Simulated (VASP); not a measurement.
Input:

```
MgI2
1.0
    2.08180    -3.65896     0.00000
    2.08180     3.65896     0.00000
    0.00000     0.00000     6.93112
Mg I
1 2
Cartesian
  0.00000   0.00000   0.00000
  2.08180   1.21965   1.67733
  2.13026  -1.21965   5.25379
```

Level of theory: PBE GGA, VASP's PBE PAW potentials (set 64) (plane waves; VASP). Run with 400 eV cut-off, 6×6×3 Γ-centred mesh, Gaussian smearing of 0.050 eV, potentials Mg I.

**Question.** Estimate the energy per atom (σ→0), largest force.

**Answer.** 
energy per atom (σ→0): -247.9 kJ/mol-atom
largest force: 0.115 eV/Å

The absolute energy has meaning only against runs of the same code, potentials and settings.

The compound is MgI2 in the 1T layered structure. The cell was not relaxed at this level, atoms are displaced from their ideal sites.
